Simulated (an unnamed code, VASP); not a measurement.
# TiS2 (1T-TiS2, 1 layer) in two plane-wave programs

One calculation is typed for both programs; each brings its own data sets. How far apart do they land? The structure shown is the start of the unnamed-code relaxation below; VASP solves that cell, so the two are compared at the walk's first step.

Calculated with the unnamed code; plane waves, with VASP 6.6.1 beside it; PBE.

**1. The starting structure**

The cell holds 3 atoms: 2 S and 1 Ti. Its edges and angles: a = 3.410 Å, b = 3.410 Å, c = 19.114 Å, α = 90.0°, β = 90.0°, γ = 120.0°. Vacuum lies along c.

**2. The unnamed code: relaxation, PBE**

The unnamed code runs on its default PAW (the set named soft_2) files.

The two programs are compared at the cell with which this relaxation starts, whose forces are those of its first step.

File input.yaml:

```yaml
crystal:
  lattice:
    - [3.41, 0.0, 0.0]
    - [-1.705, 2.9531466269, 0.0]
    - [0.0, 0.0, 19.1138828923]
  atoms:
    - { symbol: S, position: [0.6666666667, 0.3333333333, 0.4185439476] }
    - { symbol: Ti, position: [0.0, 0.0, 0.5] }
    - { symbol: S, position: [0.3333333333, 0.6666666667, 0.5814560524] }
kpoints:
  mp_grid: { grid: [12, 12, 1] }
hamiltonian:
  xc: pbe
scf:
  occupations: { method: fermi_dirac, width: 0.05 }
  convergence: { dr2_threshold: 1.0e-08 }
efield:
  axis: 3
  dipole_correction: true
  ramp_position: 0.97
  ramp_width: 0.04
relax:
  f_tol: 0.01
  cell: { fix: [c, alpha, beta] }
output:
  write_potential: true
  write_density: true
  volumetric_format: npy
```

Command:

```sh
$ dft run input.yaml --threads 4 --pin off --max-ram 8192MiB --backend cpu --events-out ev --progress --plain --runs-dir out
```

Numbers of over 12 decimals in the logs are rounded to 6 here.

The log of the run:

```text
Warning: relax.cell: scf.convergence.dr2_threshold = 1e-8 eV is looser than the 3e-10 eV advised for a relaxation that steers and ends on the stress (1e-10 eV for each atom of the cell: 3). What an SCF threshold leaves in a stress goes as its square root, and in the free energy as the threshold itself, and one threshold admits the most on a small cell: [figures from the program's tests cut] Set scf.convergence.dr2_threshold to 3e-10 eV or tighter. The threshold is an SCF's pass mark: one that does not reach it within its budget of iterations ends unconverged, or closes short of it on a stop that the run arms, and scf.convergence.dr2_threshold's page says what that costs each kind of run
Engine: dft, aarch64-unknown-linux-gnu
Pseudopotentials: kind: paw
Pseudopotential: S, paw, valence charge 6, recommended cutoff 420 eV (normal), S.paw
Pseudopotential: Ti, paw, valence charge 12, recommended cutoff 420 eV (normal), Ti.paw
Functional definition: PBE
  parameter kappa = 0.804
  parameter beta = 0.066725
  exchange = pbe_x(kappa = kappa, mu = beta*pi^2/3)
  correlation = pbe_c(beta = beta)
Crystal: 3 atoms, lattice volume = 192.481 Å³
Basis set: ecut = 420 eV, 3723 PW (Γ), exchange–correlation on 48×48×256 points (8 copies of the dense FFT grid, shifted against one another)
Bands: 16, of which v1, the nominal top of the filled ones, is band 12 counted from 1 (11 counted from 0)
Symmetry: 6 space group operations
k-points: 19 of 144 (time reversal used)
Non-local potential: S, projectors of the file, l = 0: 2, l = 1: 2, l = 2: 2
Non-local potential: Ti, projectors of the file, l = 0: 3, l = 1: 2, l = 2: 3, l = 3: 1
PAW form: soft (Blöchl's): semilocal exchange-correlation on the pseudo side does not see the compensation charge
PAW one-centre angular grid: S, 110 points (default); XC on 64 Gauss nodes
PAW one-centre angular grid: Ti, 590 points (default); XC on 64 Gauss nodes
Initial density: superposition of atomic densities (neutral atoms: chi_scale 0, normalization atom), corrected by the library's trained network
Initial wavefunctions: pseudopotential atomic-orbital guess
Functional: x = pbe(κ = 0.804, μ = 0.219515), c = pbe(β = 0.066725)
SCF iter   1: F=—  HF=-4307.483660 eV  |F-HF|=—  |Δ(HF+E_count)|=         —  Δρ=1.20e-3  dr2=4.76e-3  ethr=1.77e-3  p=0.000 e·Å  D=3.52e-4 V/Å  ΔV_dip=-0.01 eV  dr2_dipole=1.01e-6  V_vac-E_F(+/−)=5.94/5.95 eV  ⟨swp⟩=8.2  Hψ=1951  notcnv=0
efield: sawtooth ramp at fractional position 0.9700 (set: `efield.ramp_position`, or a place that a band, a saddle search or an elastic batch's reference lends), width 0.0400; the density the first Hamiltonian is built on has a dipole p = 0.000 e·Å; the dipole correction subtracts the counter field D = 3.52e-4 V/Å, which shifts the + side's vacuum level by -0.01 eV against the − side's; the planar-averaged density in the ramp window peaks in size at 4.1e-5 e/Å³
preconditioner: auto → LDOS  [metal: Δε(μ)=0.108 eV  Ē_g=6.576 eV  σ=0.050 eV  W_gap=0.43  n_scr=10 (ndim 8)  ℏωp=10.7 eV  f_vac=0.649  D(μ)=0.72/eV (n_scr^D=4)  β→1.0]
SCF iter   2: F=—  HF=-4307.488416 eV  |F-HF|=—  |Δ(HF+E_count)|=   4.76e-3  Δρ=1.89e-3  dr2=1.92e-2  ethr=1.98e-5  p=-0.000 e·Å  D=-2.01e-4 V/Å  ΔV_dip=0.00 eV  dr2_dipole=2.66e-6  V_vac-E_F(+/−)=5.99/5.99 eV  ⟨swp⟩=3.3  Hψ=836  notcnv=0
SCF iter   3: F=—  HF=-4307.486548 eV  |F-HF|=—  |Δ(HF+E_count)|=   1.87e-3  Δρ=3.53e-4  dr2=5.86e-4  ethr=1.98e-5  p=0.000 e·Å  D=1.21e-5 V/Å  ΔV_dip=-0.00 eV  dr2_dipole=9.53e-9  V_vac-E_F(+/−)=5.91/5.91 eV  ⟨swp⟩=2.0  Hψ=494  notcnv=0
SCF iter   4: F=—  HF=-4307.486508 eV  |F-HF|=—  |Δ(HF+E_count)|=   4.01e-5  Δρ=5.35e-5  dr2=1.85e-5  ethr=2.44e-6  p=0.000 e·Å  D=3.16e-5 V/Å  ΔV_dip=-0.00 eV  dr2_dipole=5.10e-8  V_vac-E_F(+/−)=5.91/5.91 eV  ⟨swp⟩=2.1  Hψ=365  notcnv=0
SCF iter   5: F=—  HF=-4307.486471 eV  |F-HF|=—  |Δ(HF+E_count)|=   3.71e-5  Δρ=2.23e-5  dr2=1.19e-6  ethr=7.72e-8  p=-0.000 e·Å  D=-1.18e-5 V/Å  ΔV_dip=0.00 eV  dr2_dipole=1.01e-8  V_vac-E_F(+/−)=5.92/5.92 eV  ⟨swp⟩=2.1  Hψ=455  notcnv=0
SCF iter   6: F=—  HF=-4307.486467 eV  |F-HF|=—  |Δ(HF+E_count)|=   3.63e-6  Δρ=3.43e-6  dr2=1.83e-8  ethr=4.95e-9  p=0.000 e·Å  D=6.73e-6 V/Å  ΔV_dip=-0.00 eV  dr2_dipole=1.26e-9  V_vac-E_F(+/−)=5.92/5.92 eV  ⟨swp⟩=2.1  Hψ=444  notcnv=0
SCF iter   7: F=-4307.486467 eV  HF=-4307.486467 eV  |F-HF|=2.85e-8  |Δ(HF+E_count)|=   2.80e-7  Δρ=1.15e-6  dr2=4.77e-9  ethr=4.17e-11  p=-0.000 e·Å  D=-1.80e-6 V/Å  ΔV_dip=0.00 eV  dr2_dipole=1.00e-9  V_vac-E_F(+/−)=5.92/5.92 eV  ⟨swp⟩=9.8  Hψ=2014  notcnv=0
SCF 1 converged in 7 iterations: F = -4307.486467 eV  dr2 = 4.77e-9
[...]
SCF iter   4: F=—  HF=-4307.693777 eV  |F-HF|=—  |Δ(HF+E_count)|=   4.80e-5  Δρ=1.50e-5  dr2=3.86e-7  ethr=2.46e-7  p=0.000 e·Å  D=3.09e-6 V/Å  ΔV_dip=-0.00 eV  dr2_dipole=9.16e-12  V_vac-E_F(+/−)=5.80/5.80 eV  ⟨swp⟩=2.2  Hψ=381  notcnv=0
SCF iter   5: F=—  HF=-4307.693774 eV  |F-HF|=—  |Δ(HF+E_count)|=   3.41e-6  Δρ=3.35e-6  dr2=1.17e-8  ethr=1.61e-9  p=0.000 e·Å  D=2.34e-6 V/Å  ΔV_dip=-0.00 eV  dr2_dipole=4.62e-12  V_vac-E_F(+/−)=5.80/5.80 eV  ⟨swp⟩=2.8  Hψ=587  notcnv=0
SCF iter   6: F=-4307.693774 eV  HF=-4307.693774 eV  |F-HF|=2.64e-9  |Δ(HF+E_count)|=   1.81e-8  Δρ=1.44e-6  dr2=3.62e-9  ethr=4.17e-11  p=0.000 e·Å  D=3.44e-6 V/Å  ΔV_dip=-0.00 eV  dr2_dipole=3.35e-11  V_vac-E_F(+/−)=5.80/5.80 eV  ⟨swp⟩=9.4  Hψ=2034  notcnv=0
SCF 4 converged in 6 iterations: F = -4307.693774 eV  dr2 = 3.62e-9
relax step   4: F+E_penalty+E_count = -4307.69377409 eV  Δ(F+E_penalty+E_count) = -7.001e-4 eV  max|allowed force component| = 7.852e-3 eV/Å  Δτ_max = 0.0008 Å  P = -0.039 GPa  Ω = 193.200 Å³  energy of the carried Pulay correction = -1.052e-5 eV  fix = [c, alpha, beta]  reactions: c -0.019 GPa  (6 SCF iters, accepted)
Initial wavefunctions: pseudopotential atomic-orbital guess (no wavefunctions were taken with the density)
iter 1 solved again at ethr=9.25e-7 eV; its pass at ethr=3.10e-3 eV (dr2=2.22e-4 eV) is discarded
SCF iter   1: F=—  HF=-4307.693614 eV  |F-HF|=—  |Δ(HF+E_count)|=         —  Δρ=2.29e-5  dr2=2.83e-8  ethr=9.25e-7  p=0.000 e·Å  D=3.44e-6 V/Å  ΔV_dip=-0.00 eV  dr2_dipole=4.70e-11  V_vac-E_F(+/−)=5.80/5.80 eV  ⟨swp⟩=3.7  Hψ=2841  notcnv=0
efield: sawtooth ramp at fractional position 0.9700 (set: `efield.ramp_position`, or a place that a band, a saddle search or an elastic batch's reference lends), width 0.0400; the density the first Hamiltonian is built on has a dipole p = 0.000 e·Å; the dipole correction subtracts the counter field D = 3.44e-6 V/Å, which shifts the + side's vacuum level by -0.00 eV against the − side's; the planar-averaged density in the ramp window peaks in size at 2.6e-6 e/Å³
eigensolver tolerance schedule: the retry pair's looser diagonalisation over-reported the residual by 7851.38 of it (diagonalisation noise at an unbounded share of the residual, at the tolerance the schedule requests for it); recorded, not acted on — ethr = c·dr2/N_el stays at c = 1.0e-1
preconditioner: auto → LDOS  [insulator: Δε(μ)=0.393 eV  Ē_g=6.880 eV  σ=0.050 eV  W_gap=0.55  n_scr=10 (ndim 8)  ℏωp=10.7 eV  f_vac=0.663  D(μ)=0.41/eV (n_scr^D=2)  ε∞_Penn≈3.4  β→1.0]
SCF iter   2: F=—  HF=-4307.693783 eV  |F-HF|=—  |Δ(HF+E_count)|=   1.69e-4  Δρ=2.90e-6  dr2=1.80e-8  ethr=1.18e-10  p=-0.000 e·Å  D=-1.26e-7 V/Å  ΔV_dip=0.00 eV  dr2_dipole=2.66e-10  V_vac-E_F(+/−)=5.80/5.80 eV  ⟨swp⟩=4.1  Hψ=864  notcnv=0
SCF iter   3: F=-4307.693783 eV  HF=-4307.693780 eV  |F-HF|=3.08e-6  |Δ(HF+E_count)|=   3.08e-6  Δρ=1.37e-6  dr2=5.17e-9  ethr=4.17e-11  p=0.000 e·Å  D=4.63e-6 V/Å  ΔV_dip=-0.00 eV  dr2_dipole=2.11e-10  V_vac-E_F(+/−)=5.80/5.80 eV  ⟨swp⟩=9.9  Hψ=2453  notcnv=0
SCF 5 converged in 3 iterations: F = -4307.693783 eV  dr2 = 5.17e-9
relax step   5: F+E_penalty+E_count = -4307.69378348 eV  Δ(F+E_penalty+E_count) = -9.382e-6 eV  max|allowed force component| = 7.892e-3 eV/Å  Δτ_max = 0.0000 Å  P = -0.039 GPa  Ω = 193.200 Å³  fix = [c, alpha, beta]  reactions: c -0.018 GPa  stress off target by 4.86e-2 GPa on what of the cell is left free  SCF on the basis re-selected at this cell (its energy is not comparable with the rows above)  (3 SCF iters)
basis re-selected at this cell: Δ(F+E_penalty+E_count) = -9.382e-6 eV, ΔP = +0.000 GPa vs the last step (what re-selecting the basis moved, of the pressure what is left beyond the Pulay correction that the steps carried, after the strain that the cell walked since its last selection, with what the two solves' SCF thresholds leave and, on support functions, any second-order correction that the steps lacked; it is no m [...]
WARN: The input density's exchange-correlation potential varies sharply where the density is thin. Do not read a vacuum level from v_tot or v_xc, or from such a field of the output density. On a cell that repeats whose density bears no net charge and no dipole along the vacuum's axis use v_es (v_loc + v_h of the components); under efield.dipole_correction with no amplitude use v_es + v_field, which holds any external [...]
SCF converged after 3 iterations
Free energy (F): -4307.693783 eV
Harris-Foulkes:  -4307.693780 eV  (|F-HF|=3.08e-6)
Internal energy: -4307.690318 eV  (E = F + TS)
E sigma→0 (E₀):  -4307.692051 eV
Entropy (-TS):   -0.003465 eV (-1.155 meV/atom)
Fermi energy:    -1.758221 eV
Dipole field:    D = -0.000015 V/Å  (p = -0.000016 e·Å, saw-weighted, corrected)
Work function:   Φ+ = 5.7989 eV   Φ− = 5.7986 eV
Levels:          The Fermi level and band energies are counted from a zero that moves with the ramp; work functions are not
--- Per-component energies (eV) ---
  E_band       = -444.015682
  E_kinetic    = 484.539397
  E_local      = -11596.387453  (includes V_loc(G=0)·N_el)
  E_nonlocal   = 62.586503
  E_hartree    = 5540.451910
  E_xc         = -292.103372
  E_vxc        = -297.290378  (∫ρ·V_xc dr)
  E_paw        = -2246.702633  (= ΣΔE_a)
  E_vpaw       = -178.362757  (= ΣTr[D̂ρ^β])
  E_aug_tail   = 0.000134  (compensation charges beyond the density's cutoff)
  E_efield     = 0.000000  (sawtooth field / dipole correction)
  E_vefield    = 0.000070  (∫n·V_field dr)
  E_ewald      = 3739.925196
  E_smearing   = -0.003465  (= −TS)
  E_closure    = 0.000000  (closes the sum)
  Σ components = -4307.693783   (vs F -4307.693783, Δ=0.00e0)
--- Forces (eV/Å), atoms counted from 1 ---
  atom   1  S      0.00000000    -0.00000000     0.00789568
  atom   2  Ti     0.00000000     0.00000000    -0.00000465
  atom   3  S     -0.00000000     0.00000000    -0.00788001
  max |Σ_I F_I| component: 1.10e-5 eV/Å
--- Stress (GPa, compression-positive) ---
       -0.048624       0.000000       0.000000
        0.000000      -0.048624       0.000000
        0.000000       0.000000      -0.018420
  P = ⅓ Tr σ = -0.0386 GPa (-0.386 kbar)
--- Band table (eV; the first three rows and the last of 19) ---
  k-point 0: bands = [... 8 lower, -4.5226, -3.1546, -1.7489, -1.7489, -1.3138, -1.3138, -0.6674, 1.8478]
  k-point 1: bands = [... 8 lower, -4.4938, -2.9514, -2.4409, -2.1417, -1.1439, -0.9365, -0.5114, 1.5545]
  k-point 2: bands = [... 8 lower, -4.4262, -3.5502, -2.7052, -2.6208, -1.2014, -0.5208, -0.2414, 1.1343]
  k-point 18: bands = [... 8 lower, -5.7681, -4.3832, -4.1431, -4.1431, -0.6437, -0.1577, -0.1577, 1.4431]
--- Relaxed structure (4 steps of the walk, 4 accepted, 1 SCFs on fresh bases) ---
  F+E_penalty+E_count = -4307.69378348 eV   max|allowed force component| = 7.892e-3 eV/Å   (the final SCF, on the basis selected at the relaxed cell)
  cell:  # Å, volume = 193.2005 Å³
    - [3.416366, 0.0, 0]
    - [-1.708183, 2.958659, 0]
    - [0, 0, 19.1138828923]
  atoms:
    - { symbol: S, position: [0.666667, 0.333333, 0.425734] }
    - { symbol: Ti, position: [0, 0, 0.500000] }
    - { symbol: S, position: [0.333333, 0.666667, 0.574266] }
```

Run time: 6 s. Hardware: 4 threads of Arm Neoverse V2, shared host; peak memory 0.44 GiB.

[end of part 1 of 2]

[Lines on the potential files, build, host, timing and source positions are cut from VASP's logs without a mark.]

[Logs are printed without paths, hosts, clocks, repeated set-up lines and the standing remarks that a program may print on its own settings, such as how far it seeks lower states.]

[Hosts, paths, dates, database ids (printed as entryN), source tags and the programs' standing remarks are cut or masked in the printed files.]

[VASP runs that did not converge can be left out without a line of their own.]
